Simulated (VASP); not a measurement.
Level of theory: PBE GGA, VASP's PBE PAW potentials (set 64) (plane waves; VASP 6.6.1).

A VASP calculation is set up with these files.

KPOINTS:
```
Automatic mesh
0
Gamma
1 1 1
0 0 0
```

**POSCAR**
```
C35NSi36
1
    4.6409808259    -8.0384148409     0.0000000000
    4.6409808259     8.0384148409     0.0000000000
    0.0000000000     0.0000000000    10.1276834094
Si C N
36 35 1
Direct
  0.0000000000   0.0000000000   0.0000000000
  0.0000000000   0.0000000000   0.5000000000
  0.2222220000   0.1111110000   0.7501800000
  0.1111110000   0.2222220000   0.2501800000
  0.0000000000   0.3333330000   0.0000000000
  0.0000000000   0.3333330000   0.5000000000
  0.2222220000   0.4444440000   0.7501800000
  0.1111110000   0.5555560000   0.2501800000
  0.0000000000   0.6666670000   0.0000000000
  0.0000000000   0.6666670000   0.5000000000
  0.2222220000   0.7777780000   0.7501800000
  0.1111110000   0.8888890000   0.2501800000
  0.3333330000   0.0000000000   0.0000000000
  0.3333330000   0.0000000000   0.5000000000
  0.5555560000   0.1111110000   0.7501800000
  0.4444440000   0.2222220000   0.2501800000
  0.3333330000   0.3333330000   0.0000000000
  0.3278930000   0.3282730000   0.5000410000
  0.5581150000   0.4449360000   0.7542000000
  0.4444440000   0.5555560000   0.2501800000
  0.3333330000   0.6666670000   0.0000000000
  0.3333330000   0.6666670000   0.5000000000
  0.5555560000   0.7777780000   0.7501800000
  0.4444440000   0.8888890000   0.2501800000
  0.6666670000   0.0000000000   0.0000000000
  0.6666670000   0.0000000000   0.5000000000
  0.8888890000   0.1111110000   0.7501800000
  0.7777780000   0.2222220000   0.2501800000
  0.6666670000   0.3333330000   0.0000000000
  0.6611710000   0.3304770000   0.5043020000
  0.8888890000   0.4444440000   0.7501800000
  0.7777780000   0.5555560000   0.2501800000
  0.6666670000   0.6666670000   0.0000000000
  0.6599630000   0.6642870000   0.4972000000
  0.8888890000   0.7777780000   0.7501800000
  0.7777780000   0.8888890000   0.2501800000
  0.0000000000   0.0000000000   0.8121600000
  0.0000000000   0.0000000000   0.3121600000
  0.2173980000   0.1090970000   0.5682370000
  0.1111110000   0.2222220000   0.0632900000
  0.0000000000   0.3333330000   0.8121600000
  0.0000000000   0.3333330000   0.3121600000
  0.2279290000   0.4472170000   0.5675670000
  0.1111110000   0.5555560000   0.0632900000
  0.0000000000   0.6666670000   0.8121600000
  0.0000000000   0.6666670000   0.3121600000
  0.2222220000   0.7777780000   0.5632900000
  0.1111110000   0.8888890000   0.0632900000
  0.3333330000   0.0000000000   0.8121600000
  0.3333330000   0.0000000000   0.3121600000
  0.5552450000   0.1128500000   0.5619310000
  0.4444440000   0.2222220000   0.0632900000
  0.3323150000   0.3261440000   0.8161780000
  0.3296500000   0.3262020000   0.3121570000
  0.4444440000   0.5555560000   0.0632900000
  0.3333330000   0.6666670000   0.8121600000
  0.3333330000   0.6666670000   0.3121600000
  0.5611520000   0.7823640000   0.5672010000
  0.4444440000   0.8888890000   0.0632900000
  0.6666670000   0.0000000000   0.8121600000
  0.6666670000   0.0000000000   0.3121600000
  0.8888890000   0.1111110000   0.5632900000
  0.7777780000   0.2222220000   0.0632900000
  0.6718860000   0.3382590000   0.8137140000
  0.6725070000   0.3356540000   0.3139420000
  0.8881940000   0.4445190000   0.5591270000
  0.7777780000   0.5555560000   0.0632900000
  0.6640820000   0.6629450000   0.8147310000
  0.6639220000   0.6602990000   0.3109100000
  0.8874180000   0.7703740000   0.5589190000
  0.7777780000   0.8888890000   0.0632900000
  0.5603930000   0.4441760000   0.5668760000
```

INCAR:
```
SYSTEM  =  C35NSi36
PREC  =  Normal; ENCUT  =  400; LREAL  =  Auto
LASPH  =  T; ISYM  =  0; NELECT  =  287.0
EDIFF  =  1E-5; NELM  =  100; NELMIN  =  4
ALGO  =  Fast
ISMEAR  =  0; SIGMA  =  0.05
GGA  =  PE
ISPIN  =  2; MAGMOM  =  72*0.0139; NUPDOWN  =  1
IBRION  =  2; NSW  =  60; ISIF  =  2
EDIFFG  =  -0.03
LWAVE  =  F; LCHARG  =  F; LORBIT  =  10
```

POTCAR, in this order: Si C N (PBE.64 set). Program: vasp_gam.

The run wrote:

**OSZICAR**
```
...
RMM:  12    -0.550404361647E+03   -0.67230E-02   -0.27970E-02   724   0.295E-01    0.337E-01
RMM:  13    -0.550399911317E+03    0.44503E-02   -0.11131E-02   726   0.189E-01    0.102E-01
RMM:  14    -0.550400180129E+03   -0.26881E-03   -0.63066E-03   727   0.136E-01    0.645E-02
RMM:  15    -0.550400146214E+03    0.33915E-04   -0.46257E-04   729   0.525E-02    0.589E-02
RMM:  16    -0.550400079077E+03    0.67137E-04   -0.22940E-04   724   0.276E-02    0.222E-02
RMM:  17    -0.550400081030E+03   -0.19533E-05   -0.80639E-05   711   0.172E-02
   1 F= -.55040008E+03 E0= -.55038608E+03  d E =-.550400E+03  mag=     1.0000
       N       E                     dE             d eps       ncg     rms          rms(c)
DAV:   1    -0.550751374071E+03   -0.35129E+00   -0.17902E+02   776   0.330E+01    0.423E+00
RMM:   2    -0.550791428961E+03   -0.40055E-01   -0.41268E+00   724   0.463E+00    0.186E+00
RMM:   3    -0.550733629520E+03    0.57799E-01   -0.80721E-01   725   0.189E+00    0.103E+00
RMM:   4    -0.550735631723E+03   -0.20022E-02   -0.16640E-01   734   0.821E-01    0.511E-01
RMM:   5    -0.550737220054E+03   -0.15883E-02   -0.29810E-02   749   0.373E-01    0.188E-01
RMM:   6    -0.550737860289E+03   -0.64023E-03   -0.62149E-03   749   0.170E-01    0.100E-01
RMM:   7    -0.550737936922E+03   -0.76633E-04   -0.13173E-03   778   0.760E-02    0.483E-02
RMM:   8    -0.550737956375E+03   -0.19453E-04   -0.27373E-04   767   0.348E-02    0.214E-02
RMM:   9    -0.550737957386E+03   -0.10106E-05   -0.61038E-05   603   0.171E-02
   2 F= -.55073796E+03 E0= -.55071950E+03  d E =-.337876E+00  mag=     1.0000
       N       E                     dE             d eps       ncg     rms          rms(c)
DAV:   1    -0.551037643253E+03   -0.29969E+00   -0.30545E+01   776   0.136E+01    0.171E+00
RMM:   2    -0.551042069135E+03   -0.44259E-02   -0.67946E-01   724   0.186E+00    0.787E-01
RMM:   3    -0.551031768957E+03    0.10300E-01   -0.13608E-01   725   0.761E-01    0.379E-01
RMM:   4    -0.551032293096E+03   -0.52414E-03   -0.29913E-02   735   0.344E-01    0.185E-01
RMM:   5    -0.551032533047E+03   -0.23995E-03   -0.46965E-03   752   0.152E-01    0.924E-02
RMM:   6    -0.551032600319E+03   -0.67272E-04   -0.10565E-03   739   0.722E-02    0.347E-02
RMM:   7    -0.551032618012E+03   -0.17693E-04   -0.22757E-04   765   0.317E-02    0.184E-02
RMM:   8    -0.551032620892E+03   -0.28797E-05   -0.51104E-05   577   0.148E-02
   3 F= -.55103262E+03 E0= -.55101663E+03  d E =-.632540E+00  mag=     1.0000
       N       E                     dE             d eps       ncg     rms          rms(c)
DAV:   1    -0.551091602217E+03   -0.58984E-01   -0.12650E+01   776   0.891E+00    0.100E+00
RMM:   2    -0.551096454704E+03   -0.48525E-02   -0.25534E-01   724   0.114E+00    0.440E-01
RMM:   3    -0.551093614840E+03    0.28399E-02   -0.48157E-02   727   0.458E-01    0.213E-01
RMM:   4    -0.551093796454E+03   -0.18161E-03   -0.10874E-02   741   0.204E-01    0.909E-02
RMM:   5    -0.551093897600E+03   -0.10115E-03   -0.16583E-03   755   0.870E-02    0.432E-02
RMM:   6    -0.551093926348E+03   -0.28747E-04   -0.34675E-04   748   0.399E-02    0.205E-02
RMM:   7    -0.551093933358E+03   -0.70103E-05   -0.74597E-05   647   0.178E-02
   4 F= -.55109393E+03 E0= -.55107706E+03  d E =-.613125E-01  mag=     1.0000
       N       E                     dE             d eps       ncg     rms          rms(c)
DAV:   1    -0.551096696498E+03   -0.27702E-02   -0.37750E-01   808   0.154E+00    0.170E-01
RMM:   2    -0.551096832684E+03   -0.13619E-03   -0.76153E-03   724   0.196E-01    0.761E-02
RMM:   3    -0.551096741791E+03    0.90893E-04   -0.14400E-03   727   0.789E-02    0.358E-02
RMM:   4    -0.551096747914E+03   -0.61225E-05   -0.32350E-04   741   0.349E-02    0.156E-02
RMM:   5    -0.551096750573E+03   -0.26598E-05   -0.47720E-05   558   0.148E-02
   5 F= -.55109675E+03 E0= -.55108001E+03  d E =-.641297E-01  mag=     1.0000
       N       E                     dE             d eps       ncg     rms          rms(c)
DAV:   1    -0.551113129362E+03   -0.16381E-01   -0.16544E+00   744   0.321E+00    0.330E-01
RMM:   2    -0.551114937972E+03   -0.18086E-02   -0.32888E-02   724   0.402E-01    0.154E-01
RMM:   3    -0.551114917269E+03    0.20703E-04   -0.54069E-03   732   0.158E-01    0.856E-02
RMM:   4    -0.551114938676E+03   -0.21407E-04   -0.13431E-03   749   0.720E-02    0.313E-02
RMM:   5    -0.551114955574E+03   -0.16898E-04   -0.19951E-04   755   0.299E-02    0.177E-02
RMM:   6    -0.551114959552E+03   -0.39779E-05   -0.43810E-05   543   0.141E-02
   6 F= -.55111496E+03 E0= -.55109864E+03  d E =-.182090E-01  mag=     1.0000
       N       E                     dE             d eps       ncg     rms          rms(c)
DAV:   1    -0.551115695673E+03   -0.74010E-03   -0.11355E-01   808   0.840E-01    0.867E-02
RMM:   2    -0.551115825380E+03   -0.12971E-03   -0.22881E-03   724   0.106E-01    0.404E-02
RMM:   3    -0.551115826772E+03   -0.13914E-05   -0.38819E-04   734   0.419E-02    0.226E-02
RMM:   4    -0.551115828945E+03   -0.21735E-05   -0.93689E-05   717   0.190E-02
   7 F= -.55111583E+03 E0= -.55109962E+03  d E =-.190784E-01  mag=     1.0000
       N       E                     dE             d eps       ncg     rms          rms(c)
DAV:   1    -0.551121584468E+03   -0.57577E-02   -0.88580E-01   760   0.238E+00    0.236E-01
RMM:   2    -0.551121852721E+03   -0.26825E-03   -0.13911E-02   724   0.273E-01    0.111E-01
RMM:   3    -0.551121746151E+03    0.10657E-03   -0.30420E-03   729   0.114E-01    0.533E-02
RMM:   4    -0.551121786918E+03   -0.40767E-04   -0.72239E-04   757   0.508E-02    0.261E-02
RMM:   5    -0.551121793681E+03   -0.67624E-05   -0.95077E-05   727   0.212E-02
   8 F= -.55112179E+03 E0= -.55110587E+03  d E =-.596474E-02  mag=     1.0000
       N       E                     dE             d eps       ncg     rms          rms(c)
DAV:   1    -0.551121833907E+03   -0.46988E-04   -0.62593E-03   856   0.199E-01    0.209E-02
RMM:   2    -0.551121837231E+03   -0.33247E-05   -0.11480E-04   724   0.247E-02    0.100E-02
RMM:   3    -0.551121837576E+03   -0.34477E-06   -0.27676E-05   485   0.107E-02    0.570E-03
RMM:   4    -0.551121837926E+03   -0.35017E-06   -0.51489E-06   410   0.455E-03
   9 F= -.55112184E+03 E0= -.55110594E+03  d E =-.600898E-02  mag=     1.0000
       N       E                     dE             d eps       ncg     rms          rms(c)
DAV:   1    -0.551123723313E+03   -0.18857E-02   -0.45450E-01   744   0.170E+00    0.161E-01
RMM:   2    -0.551123957433E+03   -0.23412E-03   -0.70550E-03   724   0.186E-01    0.727E-02
RMM:   3    -0.551123909946E+03    0.47486E-04   -0.14410E-03   739   0.755E-02    0.359E-02
RMM:   4    -0.551123916433E+03   -0.64864E-05   -0.31241E-04   756   0.335E-02    0.153E-02
RMM:   5    -0.551123919825E+03   -0.33922E-05   -0.43119E-05   523   0.137E-02
  10 F= -.55112392E+03 E0= -.55110804E+03  d E =-.208190E-02  mag=     1.0000
       N       E                     dE             d eps       ncg     rms          rms(c)
DAV:   1    -0.551123927541E+03   -0.11109E-04   -0.16381E-03   840   0.102E-01    0.105E-02
RMM:   2    -0.551123928982E+03   -0.14404E-05   -0.30949E-05   475   0.124E-02    0.492E-03
RMM:   3    -0.551123929061E+03   -0.79071E-07   -0.61386E-06   406   0.499E-03    0.289E-03
RMM:   4    -0.551123929118E+03   -0.56749E-07   -0.14033E-06   319   0.229E-03
  11 F= -.55112393E+03 E0= -.55110805E+03  d E =-.209119E-02  mag=     1.0000
       N       E                     dE             d eps       ncg     rms          rms(c)
DAV:   1    -0.551124590077E+03   -0.66102E-03   -0.85191E-02   739   0.743E-01    0.728E-02
RMM:   2    -0.551124642948E+03   -0.52871E-04   -0.13506E-03   724   0.846E-02    0.349E-02
RMM:   3    -0.551124641032E+03    0.19158E-05   -0.29314E-04   743   0.345E-02    0.184E-02
RMM:   4    -0.551124643005E+03   -0.19733E-05   -0.59931E-05   617   0.153E-02
  12 F= -.55112464E+03 E0= -.55110865E+03  d E =-.713888E-03  mag=     1.0000
```

OUTCAR:
```
------------------------ aborting loop because EDIFF is reached ----------------------------------------
  FORCE on cell =-STRESS in cart. coord.  units (eV):
  Direction    XX          YY          ZZ          XY          YZ          ZX
  --------------------------------------------------------------------------------------
  Total      -23.5495364    -23.5303031    -39.6166993      0.1480230      0.0013169     -0.0040450
  in kB      -49.9312734    -49.8904937    -83.9979273      0.3138481      0.0027921     -0.0085766
  external PRESSURE =     -61.2732315 kB  Pullay stress =       0.0000000 kB
  volume of cell :      755.65
      direct lattice vectors                 reciprocal lattice vectors
     4.640980826 -8.038414841  0.000000000     0.107735847 -0.062201318  0.000000000
     4.640980826  8.038414841  0.000000000     0.107735847  0.062201318  0.000000000
     0.000000000  0.000000000 10.127683409     0.000000000  0.000000000  0.098739263
  FREE ENERGIE OF THE ION-ELECTRON SYSTEM (eV)
  ---------------------------------------------------
  free  energy   TOTEN  =      -551.1246430052 eV

  energy  without entropy=     -551.0926477051  energy(sigma->0) =     -551.10864536

 total charge

# of ion       s       p       d       tot
------------------------------------------
    1        0.692   0.959   0.000   1.651
    2        0.690   0.954   0.000   1.644
    3        0.695   0.959   0.000   1.653
    4        0.694   0.953   0.000   1.646
    5        0.692   0.960   0.000   1.651
    6        0.690   0.954   0.000   1.644
    7        0.695   0.959   0.000   1.653
    8        0.695   0.959   0.000   1.653
    9        0.692   0.961   0.000   1.653
   10        0.692   0.963   0.000   1.654
   11        0.694   0.957   0.000   1.652
   12        0.695   0.959   0.000   1.653
   13        0.692   0.961   0.000   1.653
   14        0.692   0.963   0.000   1.654
   15        0.695   0.959   0.000   1.653
   16        0.695   0.958   0.000   1.653
   17        0.691   0.957   0.000   1.649
   18        0.693   0.927   0.000   1.620
   19        0.695   0.932   0.000   1.627
   20        0.695   0.958   0.000   1.653
   21        0.692   0.961   0.000   1.653
   22        0.692   0.963   0.000   1.655
   23        0.695   0.959   0.000   1.653
   24        0.695   0.959   0.000   1.653
   25        0.692   0.959   0.000   1.651
   26        0.690   0.954   0.000   1.644
   27        0.694   0.957   0.000   1.652
   28        0.694   0.953   0.000   1.646
   29        0.691   0.957   0.000   1.648
   30        0.693   0.927   0.000   1.620
   31        0.694   0.959   0.000   1.653
   32        0.695   0.958   0.000   1.653
   33        0.691   0.957   0.000   1.649
   34        0.693   0.927   0.000   1.620
   35        0.694   0.958   0.000   1.653
   36        0.694   0.952   0.000   1.646
   37        0.824   1.717   0.000   2.541
   38        0.825   1.715   0.000   2.540
   39        0.826   1.712   0.000   2.538
   40        0.825   1.708   0.000   2.534
   41        0.824   1.717   0.000   2.541
   42        0.825   1.715   0.000   2.540
   43        0.826   1.712   0.000   2.538
   44        0.827   1.712   0.000   2.539
   45        0.825   1.718   0.000   2.543
   46        0.825   1.716   0.000   2.541
   47        0.826   1.715   0.000   2.541
   48        0.827   1.712   0.000   2.539
   49        0.825   1.718   0.000   2.543
   50        0.825   1.716   0.000   2.541
   51        0.826   1.712   0.000   2.538
   52        0.826   1.710   0.000   2.537
   53        0.824   1.717   0.000   2.541
   54        0.824   1.715   0.000   2.540
   55        0.826   1.710   0.000   2.537
   56        0.825   1.718   0.000   2.543
   57        0.825   1.716   0.000   2.541
   58        0.826   1.712   0.000   2.538
   59        0.827   1.712   0.000   2.538
   60        0.824   1.716   0.000   2.541
   61        0.825   1.715   0.000   2.540
   62        0.826   1.714   0.000   2.539
   63        0.825   1.708   0.000   2.533
   64        0.824   1.717   0.000   2.541
   65        0.824   1.715   0.000   2.539
   66        0.826   1.712   0.000   2.538
   67        0.826   1.710   0.000   2.537
   68        0.824   1.717   0.000   2.541
   69        0.824   1.715   0.000   2.540
   70        0.826   1.712   0.000   2.538
   71        0.825   1.708   0.000   2.533
   72        1.221   2.531   0.000   3.752
--------------------------------------------------
tot         55.054  96.890   0.000 151.944

 magnetization (x)

# of ion       s       p       d       tot
------------------------------------------
    1       -0.001   0.001   0.000   0.000
    2       -0.000  -0.000   0.000  -0.001
    3       -0.000   0.001   0.000   0.001
    4       -0.001  -0.000   0.000  -0.001
    5       -0.001   0.001   0.000   0.000
    6       -0.000  -0.000   0.000  -0.001
    7       -0.000   0.001   0.000   0.001
    8       -0.001   0.000   0.000  -0.000
    9       -0.001   0.001   0.000   0.000
...
```
(Selected blocks of OUTCAR.)

**CONTCAR**
```
C35NSi36
   1.00000000000000
     4.6409808258999998   -8.0384148408999998    0.0000000000000000
     4.6409808258999998    8.0384148408999998    0.0000000000000000
     0.0000000000000000    0.0000000000000000   10.1276834093999994
  Si              C               N
    36    35     1
Direct
     0.9999144143155471    0.9995687532356509    0.0005117248207661
     0.9994244464871294    0.9995348888388297    0.5002062953873314
     0.2218202756237888    0.1099207552134095    0.7512060790751499
     0.1109695003481916    0.2215943303061029    0.2512252100210253
     0.0002917165136062    0.3333976777022182    0.0005923842184811
     0.9998259874184708    0.3326499439806658    0.5002381559063496
     0.2221699402250147    0.4446213722497289    0.7512385132103262
     0.1111275058166241    0.5552967813509967    0.2505152388465507
     0.0003389179715559    0.6667217751582368    0.0003971216998457
     0.0005327345903995    0.6666266972459252    0.4999464669991688
     0.2223374355425649    0.7775340993333771    0.7509534159768334
     0.1109399902715796    0.8883407235139076    0.2505019746491915
     0.3333412452022869    0.9996728374638950    0.0005097593969414
     0.3328422609819717    0.9989042961361512    0.5000285743716832
     0.5551296313388773    0.1101988684577585    0.7512516622408328
     0.4441657526868350    0.2212804715893072    0.2508127420596633
     0.3336354534620761    0.3330933845296055    0.0003370412826616
     0.3299306596467206    0.3310612941641548    0.5001652332315221
     0.5554305942432443    0.4439252494112944    0.7537005289938117
     0.4439162606810639    0.5550774708093997    0.2508043272962540
     0.3333685284356546    0.6666212745736710    0.0004926704640309
     0.3328425588091790    0.6665175186270159    0.5000143681264426
     0.5551645602683066    0.7778250297692679    0.7511896820716268
     0.4442614927224982    0.8884586756459099    0.2507187684624866
     0.6665119856249242    0.9997726844027763    0.0006412035894788
     0.6668294773713329    0.9997852329568606    0.5003149533407937
     0.8889592485171810    0.1108967380941633    0.7508150862828925
     0.7777970557472769    0.2219808902151078    0.2512479776161812
     0.6666725504375064    0.3334062851810741    0.0003539882843759
     0.6682237475430829    0.3314077149691406    0.5001609709301621
     0.8897544745311590    0.4446547176113084    0.7511768115700100
     0.7781311577580484    0.5553721779421489    0.2506043713519179
     0.6662895196626873    0.6659564201176712    0.0002532282352507
     0.6678186408865017    0.6690372301806853    0.5001971053323694
     0.8894356934764537    0.7775298824097152    0.7511262280177288
     0.7772898136544760    0.8881017004537929    0.2512648698745875
     0.9998046088207366    0.9995344238035327    0.8131828063290202
     0.9997022829678236    0.9992867695555023    0.3132241621865059
     0.2234212057644469    0.1114613339508104    0.5622893039698825
     0.1117611113298923    0.2221588713177328    0.0621499870375526
     0.0001914426914585    0.3330984607910372    0.8132608819503302
     0.0001380078113511    0.3331353271293094    0.3132731755750557
     0.2237701001777715    0.4445050809886911    0.5623271408947685
     0.1112479586215409    0.5554850551558701    0.0620706991346109
     0.0001306610769649    0.6664013835146142    0.8133078243977010
     0.9999539469197958    0.6662498968163125    0.3130573914866804
     0.2221526126342801    0.7773738338827948    0.5621204420075101
     0.1111418818911524    0.8887311568358919    0.0620670870361194
     0.3333275039995625    0.9996659107420692    0.8134136314281861
     0.3330920554975688    0.9994889763272521    0.3131799397675755
     0.5549414935602268    0.1118259903346057    0.5623243924744178
     0.4446846679012265    0.2222021501090016    0.0621798006230435
     0.3341421996617395    0.3332587524541888    0.8112377889499734
     0.3347377794542540    0.3334826256657393    0.3147421901466331
     0.4442953295340412    0.5549286199396619    0.0621632578398040
     0.3334872302685179    0.6665014188515688    0.8133895402373477
     0.3332444233206884    0.6662802836663506    0.3131652254240279
     0.5548214513988646    0.7757474433352523    0.5622992292337050
     0.4444306350493177    0.8886394030942534    0.0622865647201191
     0.6667041724147380    0.9997940329041354    0.8132768778878090
     0.6664690559790128    0.9996466661842744    0.3133873441314390
     0.8886977484678388    0.1107150146262618    0.5620266743403091
     0.7776245148140546    0.2224605001380009    0.0621497656780528
     0.6663059205444993    0.3335450010747546    0.8112630528050083
     0.6658599488735052    0.3338295921597290    0.3146964287759197
     0.8878849317997443    0.4446850084250274    0.5622678544019708
     0.7776921660521721    0.5553894835495899    0.0619715753191163
     0.6659939683970020    0.6652323187376425    0.8111687392410608
     0.6655344577593481    0.6643495709194740    0.3147497252834799
     0.8874152330356790    0.7755490720325560    0.5622193469467338
     0.7771239175539638    0.8876976817311059    0.0621116149526475
     0.5554241451414076    0.4438370454144897    0.5626868041511652
```

At this cut-off the stress carries a Pulay error, which pulls relaxed volumes low. The cell is charged, with a uniform compensating background: its total energy and stress depend on the arbitrary zero of the average potential and carry no correction for the charge, so the large negative pressure is not a physical one. The supercell is sampled at Γ alone, which is coarse: total energies, pressure and levels can be off, energies of defects by several tenths of an eV.

The cell is a supercell with a defect, built from SiC (4h): N_C, charge +2. Nitrogen on a carbon site is a single donor, so the second electron is taken from the host's valence band: the hole is spread over the carbon atoms of the cell, and +2 is not a true charge state of the defect.
